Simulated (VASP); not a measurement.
# Si31C31N (a cell with a defect) (N_C-V_Si) in VASP: single point with HSE06

Aim: the single point of Si31C31N (a cell with a defect) (N_C-V_Si) with HSE06.

All numbers are computed with VASP 6.6.1; they aren't measurements. Logs are shortened: lines on timing, memory, paths and dates and some standing lists are left out, and cuts for length are marked.

### 1 The cell of the first run

The cell holds a defect, 63 atoms: a = 8.759 Å, b = 8.759 Å, c = 8.759 Å, α = 90.00°, β = 90.00°, γ = 90.00°.

### 2 Single point, HSE06, collinear spin

Input file POSCAR:

```
Si31C31N
1.0
    8.7594545000      0.0000000000      0.0000000000
    0.0000000000      0.0000000000     -8.7594545000
    0.0000000000      8.7594545000      0.0000000000
Si C N
31 31 1
Direct
   -0.0001010169      0.0004783177     -0.0003657479
   -0.0003321793      0.2489969409      0.2481521197
    0.2501709965      0.0003804343      0.2479698884
    0.2501686722      0.2488214980     -0.0004615006
    0.0006269818      0.0007575637      0.4993432248
    0.0007146482      0.2488663318      0.7476626436
    0.2503299053      0.0013350723      0.7476590571
    0.2516132648      0.2506535904      0.4956782481
    0.0006298360      0.5001854249     -0.0000825071
    0.0007208593      0.7485010120      0.2480211791
    0.2516222620      0.4965304808      0.2498099512
    0.2503298019      0.7485074303      0.0004866538
   -0.0001385882      0.5004382144      0.4995900978
    0.0006253475      0.7501918926      0.7493494014
    0.2486281404      0.4985855452      0.7508170526
    0.2486371229      0.7516549884      0.4977303580
    0.4995867647      0.0007706731     -0.0000672770
    0.4956981090      0.2507800114      0.2499289823
    0.7498604977      0.0014420896      0.2481789336
    0.7498551271      0.2490190330      0.0006033108
    0.4996734486      0.0004866078      0.4996871203
    0.4981755899      0.2472702194      0.7514683573
    0.7516829881      0.0011675148      0.7494898865
    0.7529674150      0.2473529186      0.4981252297
    0.4996681241      0.5005348522     -0.0003647459
    0.4981701574      0.7523097555      0.2464257002
    0.7529622010      0.4989669834      0.2465169366
    0.7516838101      0.7503342835      0.0003229370
    0.5032598264      0.7520072363      0.7511596532
    0.7533388631      0.5036005286      0.7516804489
    0.7533372250      0.7525286776      0.5027525918
    0.1250814226      0.1247466096      0.3734409455
    0.1250846130      0.3742899845      0.1239113824
    0.3747266952      0.1246546058      0.1238073469
    0.1253682991      0.1249571108      0.8736227168
    0.1272470098      0.3750236997      0.6217498926
    0.3753813464      0.1271991704      0.6216973894
    0.3748897544      0.3748409419      0.8742266881
    0.1272503702      0.6225891611      0.3741766238
    0.1253679453      0.8744640727      0.1241120718
    0.3753785601      0.6225497853      0.1263470665
    0.3748936503      0.8750799432      0.3739928499
    0.1243609327      0.6247458221      0.8754472103
    0.1243623814      0.8762877221      0.6238950083
    0.3584970957      0.6427249553      0.6418787329
    0.3744959701      0.8759129429      0.8750606550
    0.6227177508      0.1271846125      0.3743020506
    0.6227159114      0.3751535377      0.1263362819
    0.8748562654      0.1250379567      0.1241979220
    0.8750474798      0.3749156667      0.3740737738
    0.6252007670      0.1237500752      0.8757134295
    0.6439610259      0.3572277377      0.6433944432
    0.8769132553      0.1236480784      0.6238362017
    0.8765295486      0.3740898259      0.8752753731
    0.6439506459      0.6442366942      0.3563933648
    0.6252013006      0.8765521958      0.1229133524
    0.8769084282      0.6246775080      0.1228057637
    0.8765297221      0.8761165665      0.3732463548
    0.6258965519      0.6257702346      0.8753565430
    0.6258961508      0.8762083504      0.6249250455
    0.8762915779      0.6254901618      0.6246435093
    0.8756719471      0.8751512638      0.8743080142
    0.3605555598      0.3609234704      0.3600808898
```

Input file INCAR.step1:

```
PREC = Accurate
ENCUT = 520
EDIFF = 1E-5
ISMEAR = -1
SIGMA = 0.01
LREAL = Auto
LASPH = T
NELM = 150
ALGO = Normal
ISIF = 2
LWAVE = T
LCHARG = F
ISPIN = 2
MAGMOM = 0 0 0 0 0 0 0 0 0 0 0 0 0 0 0 0 0 0 0 0 0 0 0 0 0 0 0 0 0 0 0 0 0 0 0 0 0 0 0 0 0 0 0.03 0.03 0.35 0.02 0 0 0 0 0.03 0.37 0.03 0.02 0.37 0.03 0.03 0.02 0 0 0 0 0
LORBIT = 11
NUPDOWN = 2.0
NBANDS = 168
GGA = PE
NELECT = 254.0
LUSENCCL = F
```

Input file INCAR.step2:

```
PREC = Accurate
ENCUT = 520
EDIFF = 1E-7
ISMEAR = -1
SIGMA = 0.01
LREAL = Auto
LASPH = T
NELM = 150
ALGO = Normal
ISIF = 2
LWAVE = F
LCHARG = F
ISPIN = 2
MAGMOM = 0 0 0 0 0 0 0 0 0 0 0 0 0 0 0 0 0 0 0 0 0 0 0 0 0 0 0 0 0 0 0 0 0 0 0 0 0 0 0 0 0 0 0.03 0.03 0.35 0.02 0 0 0 0 0.03 0.37 0.03 0.02 0.37 0.03 0.03 0.02 0 0 0 0 0
LORBIT = 11
NUPDOWN = 2.0
GGA = PE
LHFCALC = T
HFSCREEN = 0.2079
PRECFOCK = Fast
NBANDS = 168
ISTART = 1
NELECT = 254.0
LUSENCCL = F
```

Input file KPOINTS:

```
Automatic mesh
0
Gamma
  1 1 1
```

Potentials or basis: VASP PAW PBE potentials, release 64 (Si, C, N).

Command:

```bash
> cat potpaw_PBE.64/Si/POTCAR potpaw_PBE.64/C/POTCAR potpaw_PBE.64/N/POTCAR > POTCAR
> cp INCAR.step1 INCAR
> mpirun -np 1 vasp_gam > vasp.out
> cp INCAR.step2 INCAR
> mpirun -np 1 vasp_gam > vasp.out
```

OUTCAR:

```text
PREC = Accurate
   ENCUT = 520
   EDIFF = 1E-7
   ISMEAR = -1
   LREAL = Auto
   LASPH = T
   NELM = 150
   ISIF = 2
   ISPIN = 2
   LORBIT = 11
   NUPDOWN = 2.0
   GGA = PE
   LHFCALC = T
   HFSCREEN = 0.2079
   PRECFOCK = Fast
   ISTART = 1
   NELECT = 254.0

 ion  position               nearest neighbor table
   1  1.000  0.000  1.000-  49 1.89  62 1.90  35 1.90  40 1.90   2 3.08  28 3.09  23 3.09  19 3.09
                            20 3.09   3 3.09   4 3.09   6 3.10  10 3.10  14 3.10  12 3.11   7 3.11
   2  1.000  0.249  0.248-  49 1.88  33 1.90  32 1.90  50 1.90  24 3.08  27 3.08   1 3.08  20 3.08
                            19 3.08   4 3.09   3 3.09   9 3.09   5 3.09   8 3.09  11 3.09  13 3.11
   3  0.250  0.000  0.248-  34 1.89  40 1.89  32 1.90  42 1.90  18 3.07  26 3.07   4 3.08  17 3.08
                             8 3.08  16 3.09   1 3.09   2 3.09  12 3.09   5 3.10  21 3.10  10 3.11
   4  0.250  0.249  1.000-  34 1.89  35 1.89  33 1.90  38 1.90  18 3.07  22 3.07   3 3.08  17 3.08
                            11 3.08  15 3.09   1 3.09   2 3.09   7 3.09   9 3.10  25 3.10   6 3.11
   5  0.001  0.001  0.499-  53 1.88  44 1.89  32 1.89  58 1.90  24 3.06  31 3.07   6 3.07  16 3.08
                             7 3.08  23 3.09   2 3.09  14 3.10   8 3.10   3 3.10  19 3.11  10 3.12
   6  0.001  0.249  0.748-  53 1.89  35 1.89  54 1.91  36 1.91   5 3.07  23 3.08   7 3.08  24 3.08
                            15 3.08  13 3.09   1 3.10   4 3.11  30 3.11   8 3.11   9 3.12  20 3.12
   7  0.250  0.001  0.748-  35 1.89  44 1.90  37 1.91  46 1.91  22 3.06   6 3.08  21 3.08   5 3.08
                             4 3.09  16 3.09  14 3.10   8 3.11  17 3.11  29 3.11   1 3.11  12 3.13
   8  0.252  0.251  0.496-  63 1.80  37 1.89  32 1.90  36 1.90  18 3.03  11 3.05   3 3.08  21 3.09
                             2 3.09   5 3.10   7 3.11  13 3.11  22 3.11   6 3.11  15 3.12
   9  0.001  0.500  1.000-  57 1.88  43 1.89  33 1.89  54 1.90  27 3.06  30 3.07  10 3.07  15 3.08
[... 27 lines left out ...]
  23  0.752  0.001  0.749-  53 1.89  62 1.90  60 1.90  51 1.90  31 3.07   6 3.08  24 3.08  29 3.08
                             1 3.09  20 3.09   5 3.09  22 3.09  14 3.10  28 3.11  21 3.11  17 3.11
  24  0.753  0.247  0.498-  52 1.86  53 1.89  50 1.89  47 1.89   5 3.06  19 3.07   2 3.08   6 3.08
                            23 3.08  13 3.10  21 3.10  27 3.12  18 3.13  22 3.15
  25  0.500  0.501  1.000-  41 1.89  48 1.90  59 1.90  38 1.90  12 3.08  11 3.09  26 3.09  15 3.10
                            29 3.10  18 3.10  27 3.10   4 3.10  22 3.11  30 3.11  20 3.11  28 3.11
  26  0.498  0.752  0.246-  55 1.86  41 1.89  42 1.89  56 1.90  12 3.06  17 3.07   3 3.07  25 3.09
                            28 3.09  19 3.10  16 3.10  21 3.11  11 3.11  27 3.15
  27  0.753  0.499  0.247-  55 1.86  57 1.89  50 1.89  48 1.89   9 3.06  20 3.07   2 3.08  10 3.08
                            28 3.08  13 3.10  25 3.10  24 3.12  18 3.13  26 3.15
  28  0.752  0.750  0.000-  57 1.89  62 1.90  59 1.90  56 1.90  30 3.07  10 3.08  27 3.08  29 3.08
                             1 3.09  19 3.09   9 3.09  26 3.09  14 3.10  23 3.11  25 3.11  17 3.11
  29  0.503  0.752  0.751-  45 1.85  59 1.89  60 1.89  46 1.90  17 3.08  23 3.08  28 3.08  31 3.09
                            30 3.09  25 3.10  21 3.10  12 3.11   7 3.11  16 3.15  15 3.15
  30  0.753  0.504  0.752-  52 1.86  61 1.88  59 1.89  54 1.90  14 3.06  28 3.07   9 3.07  31 3.08
                            29 3.09  13 3.09  25 3.11   6 3.11  20 3.12
  31  0.753  0.753  0.503-  55 1.86  61 1.88  60 1.89  58 1.90  14 3.06  23 3.07   5 3.07  30 3.08
                            29 3.09  13 3.09  21 3.11  10 3.11  19 3.12
  32  0.125  0.125  0.373-   5 1.89   8 1.90   3 1.90   2 1.90
  33  0.125  0.374  0.124-   9 1.89  11 1.90   4 1.90   2 1.90
  34  0.375  0.125  0.124-  17 1.88   3 1.89   4 1.89  18 1.89
  35  0.125  0.125  0.874-   6 1.89   7 1.89   4 1.89   1 1.90
  36  0.127  0.375  0.622-  15 1.89   8 1.90  13 1.90   6 1.91
  37  0.375  0.127  0.622-  22 1.89  21 1.89   8 1.89   7 1.91
  38  0.375  0.375  0.874-  15 1.89  22 1.89  25 1.90   4 1.90
  39  0.127  0.623  0.374-  16 1.89  11 1.90  13 1.90  10 1.91
  40  0.125  0.874  0.124-  10 1.89  12 1.89   3 1.89   1 1.90
  41  0.375  0.623  0.126-  26 1.89  25 1.89  11 1.89  12 1.91
  42  0.375  0.875  0.374-  16 1.89  26 1.89  21 1.90   3 1.90
  43  0.124  0.625  0.875-   9 1.89  12 1.90  15 1.90  14 1.90
  44  0.124  0.876  0.624-   5 1.89   7 1.90  16 1.90  14 1.90
  45  0.358  0.643  0.642-  16 1.85  15 1.85  29 1.85
  46  0.374  0.876  0.875-  17 1.90  29 1.90   7 1.91  12 1.91
  47  0.623  0.127  0.374-  24 1.89  18 1.90  21 1.90  19 1.92
  48  0.623  0.375  0.126-  27 1.89  18 1.90  25 1.90  20 1.92
  49  0.875  0.125  0.124-  19 1.88  20 1.88   2 1.88   1 1.89
  50  0.875  0.375  0.374-  27 1.89  24 1.89  13 1.90   2 1.90
  51  0.625  0.124  0.876-  17 1.89  20 1.90  22 1.90  23 1.90
[... 288 lines left out ...]
   ENCUT4O =  -1.0   cutoff for four orbital integrals eV
   NKREDX  =     1    reduce k-point grid by
   NKREDY  =     1    reduce k-point grid by
   NKREDZ  =     1    reduce k-point grid by
   AEXX    =    0.2500 exact exchange contribution
   HFSCREEN=    0.2079 screening length (either q_TF or 0.3 A-1)
   HFSCREENC=   0.2079 screening length for correlation (either q_TF or 0.3 A-1)
   ENCUTFOCK=  -1.0 apply spherical cutoff to Coloumb kernel
   IVDW    =     0    specifies the selected vdW correction
   LEPSILON=     F    determine dielectric tensor
   LRPA    =     F    only Hartree local field effects (RPA)
 spin polarized calculation
  energy-cutoff  :      520.00
  volume of cell :      672.10
 maximum number of plane-waves:      9019
 NGX is ok and might be reduce to    70
  NGX = 36; NGY = 36; NGZ = 36

 number of electron     253.9999980 magnetization       2.0000001

 Free energy of the ion-electron system (eV)
  ---------------------------------------------------
  ext. energy  EPLUGINS =         0.00000000
  ---------------------------------------------------
  free energy    TOTEN  =      -534.66523338 eV

  energy without entropy =     -534.66523338  energy(sigma->0) =     -534.66523338

 E-fermi :   8.5222     XC(G=0):  -9.2165

 val. band max:        8.2743261127   @ k =   0.0000   0.0000   0.0000
 cond. band min:       9.3501630284   @ k =   0.0000   0.0000   0.0000
 fundamental gap:      1.0758369158
 Fermi energy:         8.0572602637

 spin component 1

 k-point     1 :       0.0000    0.0000    0.0000
  band No.  band energies     occupation
      1     -10.2592      1.00000
      2      -9.4880      1.00000
      3      -8.2715      1.00000
      4      -8.2409      1.00000
      5      -8.1734      1.00000
      6      -8.1496      1.00000
[... 131 lines left out ...]
    138      12.4344      0.00000
    139      12.4372      0.00000
 Fermi energy:         8.5222289902

 spin component 2

 k-point     1 :       0.0000    0.0000    0.0000
  band No.  band energies     occupation
      1     -10.2481      1.00000
      2      -9.4650      1.00000
      3      -8.2453      1.00000
      4      -8.2238      1.00000
      5      -8.1256      1.00000
      6      -8.1065      1.00000
[... 131 lines left out ...]
    138      12.4383      0.00000
    139      12.4427      0.00000
 [bands above 139 left out]

------------------------ aborting loop because EDIFF is reached ----------------------------------------

  FORCE on cell =-STRESS in cart. coord.  units (eV):
  Direction    XX          YY          ZZ          XY          YZ          ZX
  --------------------------------------------------------------------------------------
  -------------------------------------------------------------------------------------
  Total       -8.8797148     -8.7974678     -8.7829043      2.1927478     -2.0146219     -2.1886272
  in kB      -21.1679312    -20.9718664    -20.9371494      5.2271876     -4.8025617     -5.2173647
  external PRESSURE =     -21.0256490 kB  Pullay stress =       0.0000000 kB

 VOLUME and BASIS-vectors are now :
 -----------------------------------------------------------------------------
  energy-cutoff  :      520.00
  volume of cell :      672.10
      direct lattice vectors                 reciprocal lattice vectors
     8.759454500  0.000000000  0.000000000     0.114162360 -0.000000000  0.000000000
     0.000000000  0.000000000 -8.759454500     0.000000000  0.000000000 -0.114162360
     0.000000000  8.759454500  0.000000000    -0.000000000  0.114162360  0.000000000

 POSITION                                       TOTAL-FORCE (eV/Angst)
 -----------------------------------------------------------------------------------
      8.75857      8.75625     -0.00419         0.171652     -0.189229      0.194078
      8.75654      2.17368     -2.18108         0.257013      0.312705     -0.312130
      2.19136      2.17208     -0.00333        -0.037237      0.319493      0.093418
      2.19134      8.75541     -2.17954        -0.036843     -0.092982     -0.321052
      0.00549      4.37397     -0.00664         0.131159     -0.259333      0.188202
      0.00626      6.54912     -2.17993        -0.040090      0.100302     -0.328512
[... 55 lines left out ...]
      7.67041      7.65846     -7.66585         0.050356      0.067401     -0.068507
      3.15827      3.15411     -3.16149        -0.339259     -0.506544      0.504866
 -----------------------------------------------------------------------------------
    total drift:                               -0.005571      0.042378      0.004879

  FREE ENERGIE OF THE ION-ELECTRON SYSTEM (eV)
  ---------------------------------------------------
  free  energy   TOTEN  =      -534.6652333783 eV

  energy  without entropy=     -534.6652333783  energy(sigma->0) =     -534.66523338

 total charge

# of ion       s       p       d       tot
------------------------------------------
    1        0.710   0.981   0.000   1.690
    2        0.711   0.984   0.000   1.695
    3        0.711   0.984   0.000   1.696
    4        0.711   0.984   0.000   1.696
    5        0.717   0.997   0.000   1.714
    6        0.711   0.976   0.000   1.686
[... 55 lines left out ...]
   62        0.831   1.716   0.000   2.547
   63        1.218   2.639   0.000   3.857
--------------------------------------------------
tot         49.128  85.945   0.000 135.074

 magnetization (x)

# of ion       s       p       d       tot
------------------------------------------
    1       -0.000  -0.000   0.000  -0.000
    2       -0.000  -0.000   0.000  -0.000
    3       -0.000  -0.000   0.000  -0.000
    4       -0.000  -0.000   0.000  -0.000
    5       -0.001   0.008   0.000   0.007
    6       -0.000  -0.000   0.000  -0.001
[... 55 lines left out ...]
   62       -0.000  -0.001   0.000  -0.001
   63       -0.001   0.001   0.000  -0.000
--------------------------------------------------
tot          0.049   0.988   0.000   1.038
```

It took 13 min on 1 × NVIDIA H100 80GB with 1 thread of Intel Xeon Platinum 8481C at 2.70GHz (Sapphire Rapids), shared host; peak memory 1.6 GiB.

What came out:

| Property | Result |
| --- | --- |
| Free energy | -534.6652 eV |
| Largest force | 1.468 eV/Å |
| Net moment | 2.00 μB per cell |
| Site moments | Si -0.00, +0.01, -0.01; C +0.00, +0.02, +0.29, +0.01, +0.31, -0.00; N -0.00 μB |
| Valence electrons inside the program's atomic spheres | Si 1.69, 1.70, 1.71, 1.66; C 2.55, 2.56, 2.54, 2.48, 2.53, 2.47; N 3.86 |

Forces on the atoms (eV/Å):
```
Si   0.172 -0.189  0.194
Si   0.257  0.313 -0.312
Si  -0.037  0.319  0.093
Si  -0.037 -0.093 -0.321
Si   0.131 -0.259  0.188
Si  -0.040  0.100 -0.329
Si  -0.026  0.096  0.411
Si   0.255 -0.613 -0.593
Si   0.129 -0.186  0.262
Si  -0.042  0.328 -0.103
Si   0.253  0.593  0.615
Si  -0.026 -0.411 -0.097
Si   0.108 -0.161  0.168
Si   0.305  0.025 -0.025
Si   0.715 -0.595 -0.668
Si   0.715  0.668  0.593
Si   0.091 -0.184  0.186
Si  -0.303  0.562 -0.561
Si  -0.258  0.325  0.387
Si  -0.257 -0.389 -0.327
Si   0.189 -0.170  0.219
Si   0.902 -0.564 -0.981
Si  -0.328  0.013  0.059
Si  -0.835  0.595 -0.945
Si   0.190 -0.214  0.174
Si   0.902  0.981  0.562
Si  -0.834  0.945 -0.595
Si  -0.329 -0.058 -0.014
Si  -0.949 -0.511  0.510
Si  -0.770 -0.474  1.157
Si  -0.768 -1.158  0.473
C   -0.042  0.067  0.026
C   -0.038 -0.028 -0.066
C    0.058 -0.014  0.012
C   -0.029  0.051  0.021
C   -0.170  0.099  0.197
C   -0.187  0.127  0.151
C   -0.200  0.289  0.261
C   -0.174 -0.196 -0.099
C   -0.028 -0.019 -0.054
C   -0.190 -0.149 -0.128
C   -0.201 -0.264 -0.289
C   -0.223  0.225  0.060
C   -0.217 -0.062 -0.225
C    0.239 -0.119  0.119
C    0.249  0.368 -0.367
C    0.114 -0.173  0.162
C    0.111 -0.158  0.179
C    0.048 -0.022  0.020
C    0.277 -0.244  0.243
C   -0.044  0.218  0.193
C   -0.111 -0.186 -0.208
C    0.197 -0.041  0.187
C    0.330  0.351 -0.224
C   -0.110  0.211  0.185
C   -0.042 -0.193 -0.218
C    0.197 -0.189  0.038
C    0.333  0.221 -0.353
C    0.242  0.204 -0.191
C    0.246  0.191 -0.202
C    0.175  0.243 -0.246
C    0.050  0.067 -0.069
N   -0.339 -0.507  0.505
```

Caveat: the k points lie up to 0.72 Å⁻¹ apart; the cell carries a net charge on a neutralising background, which shifts energy and pressure; the cell is charged against a uniform background, so pressure and absolute levels hang on convention; the PAW data sets were made with another functional, which shifts forces and pressure a little; the total moment is fixed, so each spin has its own Fermi level.
